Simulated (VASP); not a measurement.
## GePt: Ge into a neighbouring Ge vacancy

How hard is this move in GePt: Ge into a neighbouring Ge vacancy? Both ends are relaxed first, then a band of images between them. The start is a cell from a database of measured crystal structures.

Calculated with VASP 6.6.1; LDA; plane waves and PAW (Pt, Ge).

### 1. The host crystal

It takes space group Pnma (No. 62, orthorhombic). Conventional cell: a = 5.719 Å, b = 3.697 Å, c = 6.084 Å, α = 90.00°, β = 90.00°, γ = 90.00°. Nearest to Pt lie 6 Ge at 2.48 to 2.65 Å. Nearest to Ge lie 6 Pt at 2.48 to 2.65 Å. Farther neighbours are not listed.

As a file:

```xyz
8
Lattice="5.7190 0.0000 0.0000 0.0000 3.6970 0.0000 0.0000 0.0000 6.0840" Properties=species:S:1:pos:R:3 pbc="T T T"
Pt    0.0029    2.7728    4.9232
Pt    2.8566    0.9243    1.8812
Pt    2.8624    2.7728    4.2028
Pt    5.7161    0.9243    1.1608
Ge    4.6610    2.7728    2.4944
Ge    3.9175    0.9243    5.5364
Ge    1.8015    2.7728    0.5476
Ge    1.0580    0.9243    3.5896
```

### 2. Relax the host

The later steps need the crystal at this functional's own lattice; a raised cutoff keeps the stress reliable while the cell changes.

INCAR

```
SYSTEM = GePt
PREC = Accurate
ENCUT = 350
EDIFF = 1E-06
NELM = 120
ISMEAR = 0
SIGMA = 0.1
LREAL = .FALSE.
ALGO = Normal
GGA = CA
NBANDS = 36
LASPH = .TRUE.
LORBIT = 11
LWAVE = .FALSE.
LCHARG = .FALSE.
KPAR = 5
IBRION = 2
NSW = 40
ISIF = 3
EDIFFG = -0.02
POTIM = 0.4
```

POSCAR

```
GePt
1.0
    5.7190000000      0.0000000000      0.0000000000
    0.0000000000      3.6970000000      0.0000000000
    0.0000000000      0.0000000000      6.0840000000
Pt Ge
4 4
Direct
    0.0005000000      0.7500000000      0.8092000000
    0.4995000000      0.2500000000      0.3092000000
    0.5005000000      0.7500000000      0.6908000000
    0.9995000000      0.2500000000      0.1908000000
    0.8150000000      0.7500000000      0.4100000000
    0.6850000000      0.2500000000      0.9100000000
    0.3150000000      0.7500000000      0.0900000000
    0.1850000000      0.2500000000      0.5900000000
```

KPOINTS

```
Automatic mesh
0
Gamma
4 5 3
0 0 0
```

Potentials, in the order of the species: Pt and Ge (LDA family, release 64).

Launch:

```bash
$ mpirun -np 5 vasp_std
```

Log:

```text
[banner, memory and clock lines left out]
running    5 mpi-ranks, on    1 nodes
 distrk:  each k-point on    1 cores,    5 groups
 distr:  one band on    1 cores,    1 groups

 POSCAR found type information on POSCAR PtGe
 POSCAR found :  2 types and       8 ions
|                                                                             |
|           W    W    AA    RRRRR   N    N  II  N    N   GGGG   !!!           |
|           W    W   A  A   R    R  NN   N  II  NN   N  G    G  !!!           |
|           W    W  A    A  R    R  N N  N  II  N N  N  G       !!!           |
|           W WW W  AAAAAA  RRRRR   N  N N  II  N  N N  G  GGG   !            |
|           WW  WW  A    A  R   R   N   NN  II  N   NN  G    G                |
|           W    W  A    A  R    R  N    N  II  N    N   GGGG   !!!           |
|                                                                             |
|     For optimal performance we recommend to set                             |
|       NCORE = 2 up to number-of-cores-per-socket                            |
|     NCORE specifies how many cores store one orbital (NPAR=cpu/NCORE).      |
|     This setting can greatly improve the performance of VASP for DFT.       |
|     The default, NCORE=1 might be grossly inefficient on modern             |
|     multi-core architectures or massively parallel machines. Do your        |
|     Unfortunately you need to use the default for GW and RPA                |
|     calculations (for HF NCORE is supported but not extensively tested      |
|     yet).                                                                   |
|                                                                             |

 LDA part: xc-table for (Slater(with rela. corr.)+CA(PZ))
 , standard interpolation
 POSCAR, INCAR and KPOINTS ok, starting setup
 FFT: planning ... GRIDC
 FFT: planning ... GRID_SOFT
 FFT: planning ... GRID
 WAVECAR not read
 entering main loop
       N       E                     dE             d eps       ncg     rms          rms(c)
DAV:   1     0.213245110645E+03    0.21325E+03   -0.20578E+04  1296   0.103E+03
DAV:   2    -0.460611062407E+02   -0.25931E+03   -0.25091E+03  1524   0.228E+02
DAV:   3    -0.568071984494E+02   -0.10746E+02   -0.10549E+02  1576   0.435E+01
DAV:   4    -0.569518706705E+02   -0.14467E+00   -0.14403E+00  1524   0.520E+00
DAV:   5    -0.569541001627E+02   -0.22295E-02   -0.22281E-02  1488   0.636E-01    0.217E+01
DAV:   6    -0.551345545381E+02    0.18195E+01   -0.86744E+00  1420   0.174E+01    0.993E+00
DAV:   7    -0.548842882556E+02    0.25027E+00   -0.73952E-01  1420   0.516E+00    0.539E+00
DAV:   8    -0.548060486042E+02    0.78240E-01   -0.14092E-01  1488   0.187E+00    0.542E-01
DAV:   9    -0.548042350527E+02    0.18136E-02   -0.66086E-03  1456   0.420E-01    0.288E-01
DAV:  10    -0.548039750796E+02    0.25997E-03   -0.15161E-03  1468   0.180E-01    0.699E-02
DAV:  11    -0.548039495293E+02    0.25550E-04   -0.15470E-04  1516   0.644E-02    0.158E-02
DAV:  12    -0.548039497953E+02   -0.26607E-06   -0.62201E-06  1456   0.129E-02
   1 F= -.54803950E+02 E0= -.54796193E+02  d E =-.548039E+02
 curvature:   0.00 expect dE= 0.000E+00 dE for cont linesearch  0.000E+00
 trial: gam= 0.00000 g(F)=  0.212E-02 g(S)=  0.329E-01 ort = 0.000E+00 (trialstep = 0.100E+01)
 search vector abs. value=  0.350E-01
 bond charge predicted
       N       E                     dE             d eps       ncg     rms          rms(c)
DAV:   1    -0.550476104281E+02   -0.24366E+00   -0.43535E+00  1328   0.134E+01    0.331E+00
DAV:   2    -0.548152178654E+02    0.23239E+00   -0.10779E+00  1316   0.666E+00    0.970E-01
DAV:   3    -0.548036362573E+02    0.11582E-01   -0.42563E-02  1360   0.119E+00    0.502E-01
DAV:   4    -0.548007611218E+02    0.28751E-02   -0.16569E-02  1400   0.430E-01    0.113E-01
DAV:   5    -0.548005676879E+02    0.19343E-03   -0.14273E-03  1436   0.212E-01    0.857E-02
DAV:   6    -0.548006262767E+02   -0.58589E-04   -0.14260E-04  1508   0.612E-02    0.158E-02
DAV:   7    -0.548006159722E+02    0.10304E-04   -0.37514E-05  1392   0.316E-02    0.348E-03
DAV:   8    -0.548006163247E+02   -0.35246E-06   -0.27154E-06  1112   0.786E-03
   2 F= -.54800616E+02 E0= -.54792867E+02  d E =0.333347E-02
[...]
3 F= -.54812046E+02 E0= -.54804233E+02  d E =-.809661E-02
[...]
4 F= -.54812896E+02 E0= -.54805085E+02  d E =-.849985E-03
[...]
5 F= -.54813685E+02 E0= -.54805892E+02  d E =-.163870E-02
[...]
6 F= -.54814294E+02 E0= -.54806544E+02  d E =-.608518E-03
[...]
7 F= -.54814445E+02 E0= -.54806881E+02  d E =-.760088E-03
[...]
8 F= -.54814492E+02 E0= -.54806854E+02  d E =-.807370E-03
 curvature:  -2.08 expect dE=-0.503E-03 dE for cont linesearch -0.172E-07
 trial: gam= 0.35979 g(F)=  0.135E-03 g(S)=  0.107E-03 ort =-0.290E-05 (trialstep = 0.156E+01)
 search vector abs. value=  0.371E-03
 bond charge predicted
       N       E                     dE             d eps       ncg     rms          rms(c)
DAV:   1    -0.548155022768E+02   -0.10093E-02   -0.52464E-02  1316   0.112E+00    0.144E-01
DAV:   2    -0.548148733279E+02    0.62895E-03   -0.22511E-03  1508   0.275E-01    0.575E-02
DAV:   3    -0.548147723672E+02    0.10096E-03   -0.20083E-04  1492   0.730E-02    0.274E-02
DAV:   4    -0.548147482630E+02    0.24104E-04   -0.66038E-05  1476   0.391E-02    0.102E-02
DAV:   5    -0.548147484823E+02   -0.21932E-06   -0.44119E-06  1260   0.929E-03
   9 F= -.54814748E+02 E0= -.54807099E+02  d E =-.255999E-03
 trial-energy change:   -0.000256  1 .order   -0.000255   -0.000375   -0.000135
 step:   2.4362(harm=  2.4362)  dis= 0.00213  next Energy=   -54.814786 (dE=-0.294E-03)
 reached required accuracy - stopping structural energy minimisation
```

Wall time 59 s (5 MPI ranks of Intel Xeon Platinum 8488C (Sapphire Rapids), shared host); peak memory 0.92 GiB.

The logs omit lines about the potential files and the build; timing stands in the text.

OUTCAR, selected parts (step 2):

```text
ion  position               nearest neighbor table
   1  0.001  0.750  0.809-   7 2.48   8 2.51   8 2.51   5 2.65   6 2.65   6 2.65   3 2.95   3 2.95
                             4 2.97   4 2.97
   2  0.499  0.250  0.309-   8 2.48   7 2.51   7 2.51   6 2.65   5 2.65   5 2.65   4 2.95   4 2.95
                             3 2.97   3 2.97
   3  0.501  0.750  0.691-   5 2.48   6 2.51   6 2.51   7 2.65   8 2.65   8 2.65   1 2.95   1 2.95
                             2 2.97   2 2.97
   4  0.999  0.250  0.191-   6 2.48   5 2.51   5 2.51   8 2.65   7 2.65   7 2.65   2 2.95   2 2.95
                             1 2.97   1 2.97
   5  0.815  0.750  0.410-   3 2.48   4 2.51   4 2.51   1 2.65   2 2.65   2 2.65
   6  0.685  0.250  0.910-   4 2.48   3 2.51   3 2.51   2 2.65   1 2.65   1 2.65
   7  0.315  0.750  0.090-   1 2.48   2 2.51   2 2.51   3 2.65   4 2.65   4 2.65
   8  0.185  0.250  0.590-   2 2.48   1 2.51   1 2.51   4 2.65   3 2.65   3 2.65

  LATTYP: Found a simple orthorhombic cell.
 ALAT       =     3.6970000000
 B/A-ratio  =     1.5469299432
 C/A-ratio  =     1.6456586421

 Subroutine GETGRP returns: Found  8 space group operations
 (whereof  2 operations were pure point group operations)

The static configuration has the point symmetry S_2 .
 The point group associated with its full space group is D_2h.

 Found     18 irreducible k-points:

   k-points           NKPTS =     18   k-points in BZ     NKDIM =     18   number of bands    NBANDS=     36

   dimension x,y,z NGX =    36 NGY =   24 NGZ =   40
   dimension x,y,z NGXF=    72 NGYF=   48 NGZF=   80

   ENCUT  =  350.0 eV  25.72 Ry    5.07 a.u.   8.72  5.64  9.28*2*pi/ulx,y,z

   NELECT =      56.0000    total number of electrons

 k-points in reciprocal lattice and weights: Automatic mesh
   0.00000000  0.00000000  0.00000000       0.017
   0.25000000  0.00000000  0.00000000       0.033
   0.50000000  0.00000000  0.00000000       0.017
   0.00000000  0.20000000  0.00000000       0.033
   0.25000000  0.20000000  0.00000000       0.067
   0.50000000  0.20000000  0.00000000       0.033
   0.00000000  0.40000000  0.00000000       0.033
   0.25000000  0.40000000  0.00000000       0.067
   0.50000000  0.40000000  0.00000000       0.033
[...]
0.25000000  0.40000000  0.33333333       0.133
   0.50000000  0.40000000  0.33333333       0.067

 average (electrostatic) potential at core
       1 -65.7392       2 -65.7392       3 -65.7392       4 -65.7392       5 -30.5807
       6 -30.5807       7 -30.5807       8 -30.5807

 E-fermi :   9.1424

 k-point     1 :       0.0000    0.0000    0.0000
  band No.  band energies     occupation
    ...
     24       6.3648      2.00000
     25       6.5507      2.00000
     26       7.6078      2.00000
     27       7.6614      2.00000
     28       8.1238      2.00000
     29       9.7986      0.00000
     30      10.1031      0.00000
     31      12.1294      0.00000
     32      12.3671      0.00000
     33      12.5121      0.00000
    ...

 k-point     2 :       0.2500    0.0000    0.0000
  band No.  band energies     occupation
    ...
     24       6.4114      2.00000
     25       6.4300      2.00000
     26       7.1889      2.00000
     27       8.2621      2.00000
     28       8.6282      2.00000
     29      10.2979      0.00000
     30      10.8793      0.00000
     31      11.3989      0.00000
     32      11.9626      0.00000
     33      12.2211      0.00000
    ...

 k-point     3 :       0.5000    0.0000    0.0000
  band No.  band energies     occupation
    ...
     24       6.3801      2.00000
     25       6.5806      2.00000
     26       6.5806      2.00000
     27       9.1354      1.07816
     28       9.1354      1.07816
     29      10.4543      0.00000
     30      10.4543      0.00000
     31      11.4486      0.00000
     32      11.4486      0.00000
     33      13.2218      0.00000
    ...

  Total        0.1553301      0.0582639      0.0159091      0.0000000      0.0000000      0.0000000
  in kB        1.9535629      0.7327756      0.2000861      0.0000000      0.0000000      0.0000000
  external PRESSURE =       0.9621415 kB  Pullay stress =       0.0000000 kB

  energy-cutoff  :      350.00
  volume of cell :      127.39
      direct lattice vectors                 reciprocal lattice vectors
     5.702688280  0.000000000  0.000000000     0.175355894  0.000000000  0.000000000
    -0.000000000  3.674027860  0.000000000    -0.000000000  0.272180843  0.000000000
     0.000000000  0.000000000  6.080185374     0.000000000  0.000000000  0.164468670

 POSITION                                       TOTAL-FORCE (eV/Angst)
 -----------------------------------------------------------------------------------
      5.70186      2.75552      4.91155        -0.006467     -0.000000      0.007134
      2.85217      0.91851      1.87146         0.006467      0.000000      0.007134
      2.85051      2.75552      4.20873        -0.006467     -0.000000     -0.007134
      0.00083      0.91851      1.16863         0.006467      0.000000     -0.007134
      4.64315      2.75552      2.50822        -0.007334     -0.000000      0.002749
      3.91088      0.91851      5.54831         0.007334      0.000000      0.002749
      1.79180      2.75552      0.53187        -0.007334     -0.000000     -0.002749
      1.05954      0.91851      3.57197         0.007334      0.000000     -0.002749
 -----------------------------------------------------------------------------------
    total drift:                               -0.000000     -0.000000      0.000000

  FREE ENERGIE OF THE ION-ELECTRON SYSTEM (eV)
  ---------------------------------------------------
  free  energy   TOTEN  =       -54.8147484823 eV

  energy  without entropy=      -54.7994494740  energy(sigma->0) =      -54.80709898

 reached required accuracy - stopping structural energy minimisation

 total charge
# of ion       s       p       d       tot
------------------------------------------
    1        0.664   0.642   8.205   9.511
    2        0.664   0.642   8.205   9.511
    3        0.664   0.642   8.205   9.511
    4        0.664   0.642   8.205   9.511
    5        1.130   1.166   0.130   2.426
    6        1.130   1.166   0.130   2.426
    7        1.130   1.166   0.130   2.426
    8        1.130   1.166   0.130   2.426
--------------------------------------------------
tot          7.177   7.232  33.338  47.746

[... 3 further parts left out ...]
```

The k-mesh is coarse for a metal. The data set Ge keeps the semicore shell frozen, which is cheaper and a little less accurate. The run keeps the 8 symmetry operations of its start, so it cannot find a distortion of lower symmetry.

Step by step:

```csv
step,energy less that of the first step (eV),largest force (eV/Å),pressure (GPa),volume (Å³)
1,0.0000,0.1018,-1.87,128.63
2,0.0033,0.0560,2.51,125.85
3,-0.0081,0.0737,0.07,127.35
4,-0.0089,0.0501,0.05,127.38
5,-0.0097,0.0253,0.00,127.44
6,-0.0103,0.0106,-0.02,127.46
7,-0.0105,0.0289,-0.04,127.48
8,-0.0105,0.0220,-0.04,127.47
9,-0.0108,0.0096,0.10,127.39
```

| conventional cell, symmetrised | before | after | change |
| --- | --- | --- | --- |
| a (Å) | 5.719 | 5.703 | -0.3 % |
| b (Å) | 3.697 | 3.674 | -0.6 % |
| c (Å) | 6.084 | 6.080 | -0.1 % |
| volume (Å³/atom) | 16.08 | 15.92 | -1.0 % |

The atoms that moved most (Å, as changes of fractional coordinates times the final cell):

```csv
atom,dx,dy,dz,length
Ge8,0.005,0.000,-0.015,0.016
Ge7,-0.005,0.000,-0.015,0.016
Ge6,0.005,0.000,0.015,0.016
Ge5,-0.005,0.000,0.015,0.016
Pt1,-0.004,0.000,-0.009,0.009
Pt4,0.004,0.000,0.009,0.009
Pt3,-0.004,0.000,0.009,0.009
Pt2,0.004,0.000,-0.009,0.009
```

The relaxed structure:

```xyz
8
Lattice="5.7027 0.0000 0.0000 0.0000 3.6740 0.0000 0.0000 0.0000 6.0802" Properties=species:S:1:pos:R:3 pbc="T T T"
Pt   -0.0008    2.7555    4.9116
Pt    2.8522    0.9185    1.8715
Pt    2.8505    2.7555    4.2087
Pt    5.7035    0.9185    1.1686
Ge    4.6431    2.7555    2.5082
Ge    3.9109    0.9185    5.5483
Ge    1.7918    2.7555    0.5319
Ge    1.0595    0.9185    3.5720
```

This step gave:

- electronic cycles: 57
- electrons: 56
- free energy (TOTEN): -54.8147 eV
- energy at zero smearing: -54.8071 eV
- Fermi energy: 9.142 eV
- labelled metallic, from the levels on this mesh: yes

The run ended after 9 ionic steps, 0.011 eV below its first step, once forces and stress met EDIFFG = -0.02.

(Continued in part 2 of 4.)

[Lines on the potential files, build, host, timing and source positions are cut from VASP's logs without a mark.]

[Logs are printed without paths, hosts, clocks, repeated set-up lines and the standing remarks that a program may print on its own settings, such as how far it seeks lower states.]

[Hosts, paths, dates, database ids (printed as entryN), source tags and the programs' standing remarks are cut or masked in the printed files.]

[Runs that stopped without an error message from VASP are left out.]
